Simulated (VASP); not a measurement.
**A vacancy on the Cu site in Cu**

Aim: the formation energy and local structure of a vacancy on the Cu site in Cu.

Calculated with VASP 6.6.1; PBEsol; plane waves and PAW (Cu).

Most raw output is cut from this account.

### 1. The host crystal

It takes space group Fm-3m (No. 225, cubic). Conventional cell: a = 3.610 Å, b = 3.610 Å, c = 3.610 Å, α = 90.00°, β = 90.00°, γ = 90.00°. Cu has 12 Cu at 2.55 Å nearest.

Structure file:

```
Cu
1.0
     0.00000    1.80500    1.80500
     1.80500    0.00000    1.80500
     1.80500    1.80500    0.00000
Cu
1
Direct
  0.00000 0.00000 0.00000
```

### 2. Relaxing the host crystal

The later steps need the crystal at this functional's own lattice; a raised cutoff keeps the stress reliable while the cell changes.

File INCAR:

```
SYSTEM = Cu
PREC = Accurate
ENCUT = 390
EDIFF = 1E-06
NELM = 120
ISMEAR = 1
SIGMA = 0.15
LREAL = .FALSE.
ALGO = Normal
GGA = PS
NBANDS = 11
LASPH = .TRUE.
LORBIT = 11
LWAVE = .FALSE.
LCHARG = .FALSE.
KPAR = 8
IBRION = 2
NSW = 40
ISIF = 3
EDIFFG = -0.02
POTIM = 0.4
```

File POSCAR:

```
Cu
1.0
    0.0000000000      1.8050000000      1.8050000000
    1.8050000000      0.0000000000      1.8050000000
    1.8050000000      1.8050000000      0.0000000000
Cu
1
Direct
    0.0000000000      0.0000000000      0.0000000000
```

File KPOINTS:

```
Automatic mesh
0
Gamma
16 16 16
0 0 0
```

PAW data sets: Cu (PBE family, release 64).

Launch:

```bash
$ mpirun -np 8 vasp_std
```

Elapsed: 5.4 s, on 8 MPI ranks of Intel Xeon 6975P-C (Granite Rapids), shared host; peak memory 0.91 GiB; 24 s of CPU time.

This run has no spin polarisation. Its electron count is odd, so without a moment it is a metal by construction. The PAW data sets were made with PBE, which is usual practice but a small mismatch for other functionals. The run keeps the 48 symmetry operations of its start, so it cannot find a distortion of lower symmetry.

Relaxation path:

| step | energy less that of the first step (eV) | largest force (eV/Å) | pressure (GPa) | volume (Å³) |
| --- | --- | --- | --- | --- |
| 1 | 0.0000 | 0.0000 | -5.79 | 11.76 |
| 2 | -0.0078 | 0.0000 | 1.88 | 11.19 |
| 3 | -0.0085 | 0.0000 | 0.00 | 11.31 |

| conventional cell, symmetrised | before | after | change |
| --- | --- | --- | --- |
| a (Å) | 3.610 | 3.564 | -1.3 % |
| b (Å) | 3.610 | 3.564 | -1.3 % |
| c (Å) | 3.610 | 3.564 | -1.3 % |
| volume (Å³/atom) | 11.76 | 11.31 | -3.8 % |

The relaxed structure:

```xyz
1
Lattice="0.0000 1.7818 1.7818 1.7818 0.0000 1.7818 1.7818 1.7818 0.0000" Properties=species:S:1:pos:R:3 pbc="T T T"
Cu    0.0000    0.0000    0.0000
```

Numbers from this step:

| Property | Result |
| --- | --- |
| electronic cycles | 26 |
| electrons | 11 |
| free energy (TOTEN) | -4.312 eV |
| Fermi energy | 7.901 eV |
| metallic | yes |

The run ended after 3 ionic steps, 0.008 eV below its first step, once forces and stress met EDIFFG = -0.02.

### 3. The supercell without the defect

System of this step: Cu. It takes space group Fm-3m (No. 225, cubic). The conventional cell has a = 3.564 Å, b = 3.564 Å, c = 3.564 Å, α = 90.00°, β = 90.00°, γ = 90.00°. Cu has 12 Cu at 2.52 Å nearest.

The same cell, mesh and cutoff without the defect give the energy to subtract and, in a gapped host, the band edges to count from, so that most errors cancel.

File INCAR:

```
SYSTEM = Cu
PREC = Normal
ENCUT = 300
EDIFF = 1E-05
NELM = 120
ISMEAR = 1
SIGMA = 0.2
LREAL = Auto
ALGO = Fast
GGA = PS
NBANDS = 208
LASPH = .TRUE.
LORBIT = 11
LWAVE = .FALSE.
LCHARG = .FALSE.
KPAR = 4
NCORE = 2
```

File POSCAR:

```
Cu
1.0
    7.1271071748      0.0000000000      0.0000000000
    0.0000000000      7.1271071748      0.0000000000
    0.0000000000      0.0000000000      7.1271071748
Cu
32
Direct
    0.5000000000      0.0000000000      0.0000000000
    0.7500000000      0.2500000000      0.0000000000
    0.7500000000      0.0000000000      0.2500000000
    0.0000000000      0.0000000000      0.0000000000
    0.2500000000      0.2500000000      0.0000000000
    0.5000000000      0.5000000000      0.0000000000
    0.7500000000      0.7500000000      0.0000000000
    0.2500000000      0.0000000000      0.2500000000
    0.5000000000      0.2500000000      0.2500000000
    0.7500000000      0.5000000000      0.2500000000
    0.5000000000      0.0000000000      0.5000000000
    0.7500000000      0.2500000000      0.5000000000
    0.7500000000      0.0000000000      0.7500000000
    0.0000000000      0.5000000000      0.0000000000
    0.2500000000      0.7500000000      0.0000000000
    0.0000000000      0.2500000000      0.2500000000
    0.2500000000      0.5000000000      0.2500000000
    0.5000000000      0.7500000000      0.2500000000
    0.0000000000      0.0000000000      0.5000000000
    0.2500000000      0.2500000000      0.5000000000
    0.5000000000      0.5000000000      0.5000000000
    0.7500000000      0.7500000000      0.5000000000
    0.2500000000      0.0000000000      0.7500000000
    0.5000000000      0.2500000000      0.7500000000
    0.7500000000      0.5000000000      0.7500000000
    0.0000000000      0.7500000000      0.2500000000
    0.0000000000      0.5000000000      0.5000000000
    0.2500000000      0.7500000000      0.5000000000
    0.0000000000      0.2500000000      0.7500000000
    0.2500000000      0.5000000000      0.7500000000
    0.5000000000      0.7500000000      0.7500000000
    0.0000000000      0.7500000000      0.7500000000
```

File KPOINTS:

```
Automatic mesh
0
Monkhorst-Pack
5 5 5
0 0 0
```

Launch:

```bash
$ mpirun -np 8 vasp_std
```

Elapsed: 39 s, on 8 MPI ranks; peak memory 1.8 GiB.

Numbers from this step:

```yaml
electronic_cycles: 14
electrons: 352
free_energy_toten: -137.8675 eV
energy_at_zero_smearing: -137.8652 eV
fermi_energy: 7.861 eV
```

At this cutoff and mesh the cell shows a pressure of -2.5 GPa, where the relaxation had removed it: an error of the smaller basis, which host and defect cells share.

The host is treated as a metal, as its relaxation found a gap under 0.3 eV or none, and only the neutral defect is run.

### 4. The defect cell

System of this step: Cu. The cell holds 31 atoms: 31 Cu. Cell: a = 7.127 Å, b = 7.127 Å, c = 7.127 Å, α = 90.0°, β = 90.0°, γ = 90.0°. It derives from Cu. Nearest the centre at fractional (0.500, 0.000, 0.000): Cu1 at 2.52 Å, Cu2 at 2.52 Å, Cu4 at 2.52 Å, Cu6 at 2.52 Å, Cu8 at 2.52 Å, Cu7 at 2.52 Å, Cu14 at 2.52 Å, Cu12 at 2.52 Å.

The host is treated as a metal, since its gap is under 0.3 eV or closed. The run keeps 48 symmetry operations, which cuts the number of k-points but bars distortions that break them. The atoms relax at the host's fixed cell.

File INCAR:

```
SYSTEM = Cu
PREC = Normal
ENCUT = 300
EDIFF = 1E-05
NELM = 120
ISMEAR = 1
SIGMA = 0.2
LREAL = Auto
ALGO = Fast
GGA = PS
NBANDS = 200
LASPH = .TRUE.
LORBIT = 11
LWAVE = .FALSE.
LCHARG = .TRUE.
KPAR = 4
NCORE = 2
IBRION = 2
NSW = 50
ISIF = 2
EDIFFG = -0.03
POTIM = 0.4
MAXMIX = 40
ISYM = 2
```

POSCAR, as its differences from that of step 3:

```diff
@@ -6,5 +6,4 @@
 Cu
-32
+31
 Direct
-    0.5000000000      0.0000000000      0.0000000000
     0.7500000000      0.2500000000      0.0000000000
```

KPOINTS is that of step 3.

Launch:

```bash
$ mpirun -np 8 vasp_std
```

The job ended after 2.4 min (8 MPI ranks; peak memory 2.1 GiB; 15 min of CPU time).

Step by step:

| step | energy less that of the first step (eV) | largest force (eV/Å) |
| --- | --- | --- |
| 1 | 0.0000 | 0.2081 |
| 2 | -0.0180 | 0.1582 |
| 3 | -0.0398 | 0.0397 |
| 4 | -0.0400 | 0.0402 |
| 5 | -0.0400 | 0.0386 |
| 6 | -0.0408 | 0.0156 |

The atoms that moved most (Å):

| atom | dx | dy | dz | length |
| --- | --- | --- | --- | --- |
| Cu6 | -0.022 | 0.022 | 0.000 | 0.031 |
| Cu12 | -0.022 | 0.000 | 0.022 | 0.031 |
| Cu30 | 0.000 | 0.022 | 0.022 | 0.031 |
| Cu2 | -0.022 | 0.000 | -0.022 | 0.031 |
| Cu14 | 0.022 | 0.022 | 0.000 | 0.031 |
| Cu23 | 0.000 | -0.022 | 0.022 | 0.031 |
| Cu17 | 0.000 | 0.022 | -0.022 | 0.031 |
| Cu1 | -0.022 | -0.022 | 0.000 | 0.031 |

The relaxed structure:

```
Cu
1.0
     7.12711    0.00000    0.00000
     0.00000    7.12711    0.00000
     0.00000    0.00000    7.12711
Cu
31
Direct
  0.74691 0.24691 0.00000
  0.74691 0.00000 0.24691
  0.00000 0.00000 0.00000
  0.25309 0.24691 0.00000
  0.50000 0.50000 0.00000
  0.74691 0.75309 0.00000
  0.25309 0.00000 0.24691
  0.50000 0.24691 0.24691
  0.74924 0.50000 0.24924
  0.50000 0.00000 0.50000
  0.74924 0.24924 0.50000
  0.74691 0.00000 0.75309
  0.00000 0.50000 0.00000
  0.25309 0.75309 0.00000
  0.00000 0.24924 0.24924
  0.25076 0.50000 0.24924
  0.50000 0.75309 0.24691
  0.00000 0.00000 0.50000
  0.25076 0.24924 0.50000
  0.50000 0.50000 0.50000
  0.74924 0.75076 0.50000
  0.25309 0.00000 0.75309
  0.50000 0.24691 0.75309
  0.74924 0.50000 0.75076
  0.00000 0.75076 0.24924
  0.00000 0.50000 0.50000
  0.25076 0.75076 0.50000
  0.00000 0.24924 0.75076
  0.25076 0.50000 0.75076
  0.50000 0.75309 0.75309
  0.00000 0.75076 0.75076
```

Numbers from this step:

```yaml
electronic_cycles: 57
electrons: 341
free_energy_toten: -132.2862 eV
energy_at_zero_smearing: -132.2832 eV
fermi_energy: 7.497 eV
```

Valence density in the ac plane at fractional y = 0.000, through the centre, with atoms of Cu within 0.45 Å of it. It is the smooth field of the valence electrons, not physical close to the nuclei.

Ten even steps from '0' (0 e/Å³) to '9' (16 e/Å³), each cell a mean:
```
73000000000000000015
10000000000000000001
00000000000000000000
00003420000000341000
00016940000001794000
00014630000001562000
00001100000000110000
00000000000000000000
41000000034100000003
94000000179400000017
73000000157300000015
10000000011000000001
00000000000000000000
00002410000000331000
00016940000001793000
00015730000001573000
00001100000000110000
00000000000000000000
41000000000000000003
94000000000000000017
```
Columns run along a (7.1 Å), rows up along c (7.1 Å). Atoms in or near the plane, at fractional coordinates: Cu at (0.75, 0.25), Cu at (0.00, 0.00), Cu at (0.25, 0.25), Cu at (0.50, 0.50), Cu at (0.75, 0.75), Cu at (0.00, 0.50), Cu at (0.25, 0.75).

The run ended after 6 ionic steps, 0.041 eV below its first step, once the forces on the free atoms met EDIFFG = -0.03.

The 12 first neighbours (Cu) lie 2.52 Å from the site in the perfect crystal and 2.49 Å on average after the relaxation (-1.2 %).

### 5. Formation energies

This step: point defect, PBEsol; plane waves and PAW (VASP 6.6.1).

Derived from the runs above.

Numbers from this step:

| Quantity | Value |
| --- | --- |
| formation energy of the neutral defect | 1.274 eV |

Formation energy:

| formation energy (eV) | largest move (Å) |
| --- | --- |
| 1.274 | 0.03118 |

The formation energy is the energy of the relaxed defect cell less that of the perfect cell, with each removed atom booked to its reference and each added atom taken from it.

References, in eV an atom: Cu -4.308 (the host). They were run at the supercell's cutoff and functional, without U, and count each element from its own phase.

### 6. What came out

```yaml
formation_energy_at_charge_0: 1.274 eV
```

**Reading.** A vacancy on the Cu site costs 1.27 eV, with every exchanged atom at the energy of its element. The 12 first neighbours (Cu) lie 2.52 Å from the site in the perfect crystal and 2.49 Å on average after the relaxation (-1.2 %). With metallic smearing the value can move by tenths of an eV with the k mesh. The supercell of 32 atoms is small, so interactions between images remain.

[Lines on the potential files, build, host, timing and source positions are cut from VASP's logs without a mark.]

[Logs are printed without paths, hosts, clocks, repeated set-up lines and the standing remarks that a program may print on its own settings, such as how far it seeks lower states.]

[Hosts, paths, dates, database ids (printed as entryN), source tags and the programs' standing remarks are cut or masked in the printed files.]

[Runs that stopped without an error message from VASP are left out.]

[In band tables of VASP the shares of atoms and orbitals are scaled to a sum of 1 inside the atoms' spheres.]
